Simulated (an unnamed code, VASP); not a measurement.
# Cu (liquid Cu at 1420 K): VASP beside the unnamed code

One calculation is typed for both programs; each brings its own data sets. How far apart do they land? The cell is taken from a series of runs on this material, whose earlier steps may have relaxed, scaled, displaced or heated it; both programs get it as it stands.

Program: the unnamed code. Level of theory: plane waves, with VASP 6.6.1 beside it; PBE. Results are calculated unless marked as measured.

### Step 1. Set-up

The cell holds 97 atoms: 97 Cu. Its edges and angles: a = 10.871 Å, b = 10.871 Å, c = 10.871 Å, α = 90.0°, β = 90.0°, γ = 90.0°. As first built, before any earlier steps moved the atoms or strained the cell (in the runner's words): 97 atoms (97 Cu) placed at random at 7.97 g/cm^3, melted at 1920 K for 20 ps at fixed volume with the EAM Cu potential (Mishin et al., Phys. Rev. B 63, 224106 (2001)). Snapshot at the end of a hold of 20 ps at 1420 K and fixed volume. The density is a measured one. Then every atom was moved at random, 0.05 A r.m.s. a Cartesian component (hydrogen 0.6 of that).

### Step 2. The unnamed code: single point, PBE

The unnamed code runs on its default PAW (the set named soft_2) files.

A single point takes one fixed geometry, so differences don't come from the geometry; what else differs is listed under the comparison.

Contents of input.yaml:

```yaml
crystal:
  lattice:
    - [10.8711, 0.0, 0.0]
    - [0.0, 10.8711, 0.0]
    - [0.0, 0.0, 10.8711]
  atoms:
    - { symbol: Cu, position: [0.48977, 0.95472, 0.19946] }
    - { symbol: Cu, position: [0.63278, 0.69478, 0.1983] }
    - { symbol: Cu, position: [0.03166, 0.80568, 0.41914] }
    - { symbol: Cu, position: [0.03437, 0.03166, 0.46944] }
    - { symbol: Cu, position: [0.3493, 0.29729, 0.57673] }
    - { symbol: Cu, position: [0.13437, 0.45841, 0.49132] }
    - { symbol: Cu, position: [0.62363, 0.84118, 0.82171] }
    - { symbol: Cu, position: [0.79658, 0.09425, 0.04447] }
    - { symbol: Cu, position: [0.30271, 0.52352, 0.96791] }
    - { symbol: Cu, position: [0.09512, 0.4843, 0.11017] }
    - { symbol: Cu, position: [0.24997, 0.16428, 0.76108] }
    - { symbol: Cu, position: [0.07539, 0.08043, 0.70236] }
    - { symbol: Cu, position: [0.86139, 0.60276, 0.81851] }
    - { symbol: Cu, position: [0.91139, 0.9537, 0.1104] }
    - { symbol: Cu, position: [0.11128, 0.81922, 0.20224] }
    - { symbol: Cu, position: [0.95764, 0.65179, 0.59252] }
    - { symbol: Cu, position: [0.9289, 0.38211, 0.20077] }
    - { symbol: Cu, position: [0.76558, 0.50614, 0.52237] }
    - { symbol: Cu, position: [0.23873, 0.97632, 0.38927] }
    - { symbol: Cu, position: [0.72202, 0.03124, 0.83651] }
    - { symbol: Cu, position: [0.24209, 0.71472, 0.89897] }
    - { symbol: Cu, position: [0.86664, 0.50977, 0.01656] }
    - { symbol: Cu, position: [0.01055, 0.59731, 0.28914] }
    - { symbol: Cu, position: [0.06066, 0.75169, 0.80123] }
    - { symbol: Cu, position: [0.81868, 0.88065, 0.51288] }
    - { symbol: Cu, position: [0.53781, 0.34441, 0.42126] }
    - { symbol: Cu, position: [0.24444, 0.83857, 0.57831] }
    - { symbol: Cu, position: [0.82794, 0.17748, 0.44691] }
    - { symbol: Cu, position: [0.58714, 0.46766, 0.11784] }
    - { symbol: Cu, position: [0.2272, 0.28045, 0.93651] }
[... 61 atom lines left out ...]
    - { symbol: Cu, position: [0.30255, 0.89604, 0.16344] }
    - { symbol: Cu, position: [0.95569, 0.44669, 0.69796] }
    - { symbol: Cu, position: [0.43249, 0.12828, 0.4437] }
    - { symbol: Cu, position: [0.20454, 0.62531, 0.6836] }
    - { symbol: Cu, position: [0.91275, 0.43875, 0.42029] }
    - { symbol: Cu, position: [0.64874, 0.89436, 0.03076] }
kpoints:
  mp_grid: { grid: [1, 1, 1] }
hamiltonian:
  xc: pbe
scf:
  occupations: { method: fermi_dirac, width: 0.05 }
output:
  forces: true
  eigenvalues: true
  populations: true
  stress: true
```

Launch:

```sh
$ dft run input.yaml --threads 4 --pin off --max-ram 8192MiB --backend cpu --events-out ev --progress --plain --runs-dir out
```

Numbers of over 12 decimals in the logs are rounded to 6 here.

Output:

```text
Engine: dft, aarch64-unknown-linux-gnu
Pseudopotentials: kind: paw
Pseudopotential: Cu, paw, valence charge 19, recommended cutoff 420 eV (normal), Cu.paw
Functional definition: PBE
  parameter kappa = 0.804
  parameter beta = 0.066725
  exchange = pbe_x(kappa = kappa, mu = beta*pi^2/3)
  correlation = pbe_c(beta = beta)
Crystal: 97 atoms, lattice volume = 1284.755 Å³
Basis set: ecut = 420 eV, 25173 PW (Γ), exchange–correlation on 150×150×150 points (8 copies of the dense FFT grid, shifted against one another)
Bands: 1106, of which v1, the nominal top of the filled ones, is band 922 counted from 1 (921 counted from 0)
Symmetry: 1 space group operations
Space group: P1 (ITA 1), of the structure as read, at distance tolerance 1.1e-4 Å
k-points: 1
Non-local potential: Cu, projectors of the file, l = 0: 3, l = 1: 2, l = 2: 3, l = 3: 1
PAW form: soft (Blöchl's): semilocal exchange-correlation on the pseudo side does not see the compensation charge
PAW one-centre angular grid: Cu, 590 points (default); XC on 64 Gauss nodes
Initial density: superposition of atomic densities (neutral atoms: chi_scale 0, normalization atom), corrected by the library's trained network
Initial wavefunctions: pseudopotential atomic-orbital guess
Functional: x = pbe(κ = 0.804, μ = 0.219515), c = pbe(β = 0.066725)
SCF iter   1: F=—  HF=-642599.487159 eV  |F-HF|=—  |Δ(HF+E_count)|=         —  Δρ=7.20e-3  dr2=9.24e-1  ethr=1.77e-3  ⟨swp⟩=5.0  Hψ=3793  notcnv=0  defer=138
preconditioner: auto → Kerker (q_TF=auto, 2.897 Å⁻¹)  [metal: Δε(μ)=0.057 eV  Ē_g=9.249 eV  σ=0.050 eV  W_gap=0.26  n_scr=514 (ndim 8)  ℏωp=33.8 eV  f_vac=0.005  D(μ)=65.33/eV (n_scr^D=618)]
SCF iter   2: F=—  HF=-642599.399754 eV  |F-HF|=—  |Δ(HF+E_count)|=   8.74e-2  Δρ=2.86e-3  dr2=3.40e-1  ethr=5.01e-5  ⟨swp⟩=2.0  Hψ=1294  notcnv=0  defer=146
SCF iter   3: F=—  HF=-642599.359708 eV  |F-HF|=—  |Δ(HF+E_count)|=   4.00e-2  Δρ=1.87e-3  dr2=1.18e-1  ethr=1.84e-5  ⟨swp⟩=2.0  Hψ=966  notcnv=0  defer=146
SCF iter   4: F=—  HF=-642599.345776 eV  |F-HF|=—  |Δ(HF+E_count)|=   1.39e-2  Δρ=5.87e-4  dr2=1.29e-2  ethr=6.43e-6  ⟨swp⟩=2.0  Hψ=1470  notcnv=0  defer=146
SCF iter   5: F=—  HF=-642599.344386 eV  |F-HF|=—  |Δ(HF+E_count)|=   1.39e-3  Δρ=2.55e-4  dr2=1.09e-3  ethr=7.02e-7  ⟨swp⟩=2.0  Hψ=1484  notcnv=0  defer=146
SCF iter   6: F=—  HF=-642599.344248 eV  |F-HF|=—  |Δ(HF+E_count)|=   1.38e-4  Δρ=1.68e-4  dr2=4.52e-4  ethr=5.90e-8  ⟨swp⟩=2.0  Hψ=1878  notcnv=0  defer=146
SCF iter   7: F=—  HF=-642599.344192 eV  |F-HF|=—  |Δ(HF+E_count)|=   5.67e-5  Δρ=7.07e-5  dr2=9.74e-5  ethr=2.45e-8  ⟨swp⟩=2.0  Hψ=1878  notcnv=0  defer=146
SCF iter   8: F=—  HF=-642599.339975 eV  |F-HF|=—  |Δ(HF+E_count)|=   4.22e-3  Δρ=2.23e-5  dr2=1.62e-5  ethr=5.29e-9  ⟨swp⟩=2.0  Hψ=1520  notcnv=0  defer=146
SCF iter   9: F=—  HF=-642599.339975 eV  |F-HF|=—  |Δ(HF+E_count)|=   5.49e-7  Δρ=1.86e-5  dr2=5.19e-6  ethr=8.77e-10  ⟨swp⟩=2.0  Hψ=1877  notcnv=0  defer=146
SCF iter  10: F=—  HF=-642599.339974 eV  |F-HF|=—  |Δ(HF+E_count)|=   4.75e-7  Δρ=1.17e-5  dr2=1.71e-6  ethr=2.81e-10  ⟨swp⟩=2.0  Hψ=1878  notcnv=0  defer=146
SCF iter  11: F=—  HF=-642599.339974 eV  |F-HF|=—  |Δ(HF+E_count)|=   2.13e-7  Δρ=4.14e-6  dr2=3.26e-7  ethr=9.26e-11  ⟨swp⟩=2.0  Hψ=1871  notcnv=0  defer=146
SCF iter  12: F=-642599.339974 eV  HF=-642599.339974 eV  |F-HF|=6.01e-8  |Δ(HF+E_count)|=   3.20e-8  Δρ=2.07e-6  dr2=6.29e-8  ethr=5.43e-12  ⟨swp⟩=8.0  Hψ=4710  notcnv=0
SCF 1 converged in 12 iterations: F = -642599.339974 eV  dr2 = 6.29e-8
  greatest PAW one-centre occupation: 1.000 electrons in one spin orbital (limit 2), on the Cu atom at site 8 (counted from 0), in its partial waves of l = 0
SCF converged after 12 iterations
Free energy (F): -642599.339974 eV
Harris-Foulkes:  -642599.339974 eV  (|F-HF|=6.01e-8)
Internal energy: -642598.760984 eV  (E = F + TS)
E sigma→0 (E₀):  -642599.050479 eV
Entropy (-TS):   -0.578990 eV (-5.969 meV/atom)
Fermi energy:    14.431493 eV
--- Per-component energies (eV) ---
  E_band       = -38871.356461
  E_kinetic    = 29074.681333
  E_local      = -431135.695171  (includes V_loc(G=0)·N_el)
  E_nonlocal   = 37933.236958
  E_hartree    = 190203.907588
  E_xc         = -8638.728322
  E_vxc        = -11144.121939  (∫ρ·V_xc dr)
  E_paw        = -161396.509987  (= ΣΔE_a)
  E_vpaw       = -44007.214573  (= ΣTr[D̂ρ^β])
  E_aug_tail   = 0.027707  (compensation charges beyond the density's cutoff)
  E_ewald      = -298639.681092
  E_smearing   = -0.578990  (= −TS)
  E_closure    = -0.000000  (closes the sum)
  Σ components = -642599.339974   (vs F -642599.339974, Δ=0.00e0)
--- Forces (eV/Å), atoms counted from 1 ---
  atom   1  Cu     1.83871861     0.11994888     0.66426896
  atom   2  Cu    -1.10925377     0.84573860     0.35204072
  atom   3  Cu     1.05333014    -0.95137102     0.55360849
  atom   4  Cu    -0.24347780     0.58563431     0.13259932
[...]
--- Löwdin populations: 97 sites ---
  site symbol       q [e]
     0     Cu     18.8695
     1     Cu     18.8695
     2     Cu     18.8606
     3     Cu     18.7876
     4     Cu     18.8799
     5     Cu     18.8670
     6     Cu     18.8803
     7     Cu     18.7810
     8     Cu     18.8111
     9     Cu     18.8825
    10     Cu     18.8311
    11     Cu     18.8127
    12     Cu     18.8771
    13     Cu     18.8700
    14     Cu     18.9038
    15     Cu     18.8040
    16     Cu     18.8510
    17     Cu     18.8237
    18     Cu     18.8218
    19     Cu     18.8130
    20     Cu     18.8688
    21     Cu     18.8778
    22     Cu     18.8229
    23     Cu     18.8642
[...]
89     Cu     18.8717
    90     Cu     18.8862
    91     Cu     18.8941
    92     Cu     18.8478
    93     Cu     18.8488
    94     Cu     18.8731
    95     Cu     18.8812
    96     Cu     18.8300
  spilling = 0.008011 (of n_electrons = 1843.000000)
```

The job ended after 1.8 min (4 threads of Arm Neoverse V1, shared host; peak memory 3.3 GiB).

The run ends at a pressure of 3.31 GPa, with forces up to 4.9 eV/Å.

### Step 3. VASP: single point, PBE

The same cell, functional, mesh and smearing now go to VASP, with its own data sets.

Lines of VASP's logs that name or quote its potential files are left out.

Contents of INCAR:

```
SYSTEM = Cu
PREC = Accurate
ENCUT = 600
EDIFF = 1E-06
NELM = 120
ISMEAR = -1
SIGMA = 0.05
LREAL = Auto
ALGO = Normal
GGA = PE
NBANDS = 624
LASPH = .TRUE.
LORBIT = 11
LWAVE = .FALSE.
LCHARG = .FALSE.
ISIF = 2
GGA_COMPAT = .FALSE.
NCORE = 2
```

Contents of POSCAR:

```
Cu
1.0
   10.8711000000      0.0000000000      0.0000000000
    0.0000000000     10.8711000000      0.0000000000
    0.0000000000      0.0000000000     10.8711000000
Cu
97
Direct
    0.4897700000      0.9547200000      0.1994600000
    0.6327800000      0.6947800000      0.1983000000
    0.0316600000      0.8056800000      0.4191400000
    0.0343700000      0.0316600000      0.4694400000
    0.3493000000      0.2972900000      0.5767300000
    0.1343700000      0.4584100000      0.4913200000
    0.6236300000      0.8411800000      0.8217100000
    0.7965800000      0.0942500000      0.0444700000
    0.3027100000      0.5235200000      0.9679100000
    0.0951200000      0.4843000000      0.1101700000
    0.2499700000      0.1642800000      0.7610800000
    0.0753900000      0.0804300000      0.7023600000
    0.8613900000      0.6027600000      0.8185100000
    0.9113900000      0.9537000000      0.1104000000
    0.1112800000      0.8192200000      0.2022400000
    0.9576400000      0.6517900000      0.5925200000
    0.9289000000      0.3821100000      0.2007700000
    0.7655800000      0.5061400000      0.5223700000
    0.2387300000      0.9763200000      0.3892700000
    0.7220200000      0.0312400000      0.8365100000
    0.2420900000      0.7147200000      0.8989700000
    0.8666400000      0.5097700000      0.0165600000
    0.0105500000      0.5973100000      0.2891400000
    0.0606600000      0.7516900000      0.8012300000
    0.8186800000      0.8806500000      0.5128800000
    0.5378100000      0.3444100000      0.4212600000
    0.2444400000      0.8385700000      0.5783100000
    0.8279400000      0.1774800000      0.4469100000
    0.5871400000      0.4676600000      0.1178400000
    0.2272000000      0.2804500000      0.9365100000
[... 61 atom lines left out ...]
    0.3025500000      0.8960400000      0.1634400000
    0.9556900000      0.4466900000      0.6979600000
    0.4324900000      0.1282800000      0.4437000000
    0.2045400000      0.6253100000      0.6836000000
    0.9127500000      0.4387500000      0.4202900000
    0.6487400000      0.8943600000      0.0307600000
```

Contents of KPOINTS:

```
Automatic mesh
0
Gamma
1 1 1
0 0 0
```

The projector-augmented-wave data sets are Cu (PBE family, release 64).

Launch:

```sh
$ mpirun -np 8 vasp_gam
```

Output:

```text
[banner, memory and clock lines left out]
running    8 mpi-ranks, on    1 nodes
[...]
LDA part: xc-table for (Slater+PW92), standard interpolation
 POSCAR, INCAR and KPOINTS ok, starting setup
[...]
entering main loop
       N       E                     dE             d eps       ncg     rms          rms(c)
DAV:   1     0.156302924070E+05    0.15630E+05   -0.50308E+05  1248   0.386E+03
DAV:   2     0.319771273116E+04   -0.12433E+05   -0.12113E+05  1248   0.921E+02
DAV:   3     0.610362458059E+02   -0.31367E+04   -0.29990E+04  1248   0.369E+02
DAV:   4    -0.372102279654E+03   -0.43314E+03   -0.38323E+03  1368   0.168E+02
[...]
DAV:  21    -0.319363032762E+03    0.50894E-06   -0.13334E-05  1336   0.296E-02    0.937E-03
DAV:  22    -0.319363030485E+03    0.22764E-05   -0.63278E-06  1112   0.168E-02    0.188E-03
DAV:  23    -0.319363030690E+03   -0.20477E-06   -0.13914E-06   672   0.819E-03
   1 F= -.31936303E+03 E0= -.31907426E+03  d E =-.577536E+00
```

OUTCAR, selected parts (step 3):

```text
  Total       36.7104293     19.6758388     34.9711000     -7.9575610      0.4092610      7.0610405
  in kB       45.7803990     24.5371075     43.6113373     -9.9236192      0.5103763      8.8055971
  external PRESSURE =      37.9762813 kB  Pullay stress =       0.0000000 kB

 POSITION                                       TOTAL-FORCE (eV/Angst)
 -----------------------------------------------------------------------------------
      5.32434     10.37886      2.16835         1.840816      0.122511      0.665996
      6.87901      7.55302      2.15574        -1.111519      0.855338      0.349355
      0.34418      8.75863      4.55651         1.060369     -0.953412      0.551937
      0.37364      0.34418      5.10333        -0.239602      0.590460      0.129860
[...]
2.59232      7.20928      1.37335        -0.482005     -0.496162      0.835780
      4.93537      0.81903      9.32132         0.187397      0.350540     -0.761796
      8.07549      4.49574      8.43695         0.808257      0.615089      0.096606
      4.85177      9.54885      5.15258        -0.377974      0.438309     -0.082350
      3.22861      0.80555      0.16633        -0.344667      0.514792      0.575889
     10.26210     10.76304      9.48819        -0.823215     -1.193769     -0.669259
      5.25639      2.21107      7.24254         3.087832     -2.554873      1.056184
      6.23827      5.18551      9.73561        -0.845763     -0.156926     -0.319857
      9.52656      1.75970      2.56514        -0.392016     -0.494467     -0.463563
[...]
-----------------------------------------------------------------------------------
    total drift:                               -0.000629     -0.001803     -0.003155

  FREE ENERGIE OF THE ION-ELECTRON SYSTEM (eV)
  ---------------------------------------------------
  free  energy   TOTEN  =      -319.3630306903 eV

  energy  without entropy=     -318.7854942793  energy(sigma->0) =     -319.07426248

[... 3 further parts left out ...]
[key lines of the parts left out:]
E-fermi :   6.2475
```

The run ends at a pressure of 3.80 GPa, with forces up to 4.9 eV/Å.

### Step 4. Differences

Known differences besides the potentials themselves: the data sets hold 1843 valence electrons in the unnamed code (on its default PAW (the set named soft_2) files) and 1067 in VASP; the cutoff is 420 eV in the unnamed code and 600 eV in VASP (PREC = Accurate, projectors in real space). Total energies have different zeros and are not compared.

The two programs side by side:

```csv
quantity,unnamed code,VASP,difference
pressure (GPa),3.31,3.80,-0.49
```

Forces on 9 of the 97 atoms, those with the largest forces and the largest differences (eV/Å; atoms numbered as in POSCAR):

```csv
atom,"unnamed code x, y, z","VASP x, y, z"
Cu5,"-2.771, 2.285, -2.142","-2.771, 2.286, -2.144"
Cu17,"-2.818, 2.265, 0.420","-2.819, 2.271, 0.424"
Cu43,"3.088, -2.551, 1.062","3.088, -2.555, 1.056"
Cu49,"2.542, 0.282, -2.002","2.555, 0.281, -2.011"
Cu51,"-2.228, -0.116, -0.797","-2.243, -0.113, -0.804"
Cu68,"0.751, 4.428, -0.543","0.749, 4.424, -0.548"
Cu71,"2.108, -2.933, 1.424","2.120, -2.934, 1.422"
Cu78,"1.296, -4.565, 1.123","1.302, -4.561, 1.124"
Cu89,"2.751, -1.479, -1.954","2.766, -1.488, -1.961"
```

The forces differ by 4.9 meV/Å r.m.s., which is 0.4 % of the r.m.s. force of 1.094 eV/Å (both taken over all components).

### Step 5. Summary of results

```yaml
r_m_s_force_difference_single_point_pbe: 0.44 % of the r.m.s. force
```

**Reading.** The r.m.s. force difference is 0.44 % of the r.m.s. force (single point, PBE), within the 3 % picked in this series as the mark of a large difference. The data sets hold unlike numbers of valence electrons (1843 in the unnamed code and 1067 in VASP), so part of the differences may come from the potentials. How closely two codes agree says nothing of how well the functional describes the real material.

[Lines on the potential files, build, host, timing and source positions are cut from VASP's logs without a mark.]

[Logs are printed without paths, hosts, clocks, repeated set-up lines and the standing remarks that a program may print on its own settings, such as how far it seeks lower states.]

[Hosts, paths, dates, database ids (printed as entryN), source tags and the programs' standing remarks are cut or masked in the printed files.]

[VASP runs that did not converge can be left out without a line of their own.]
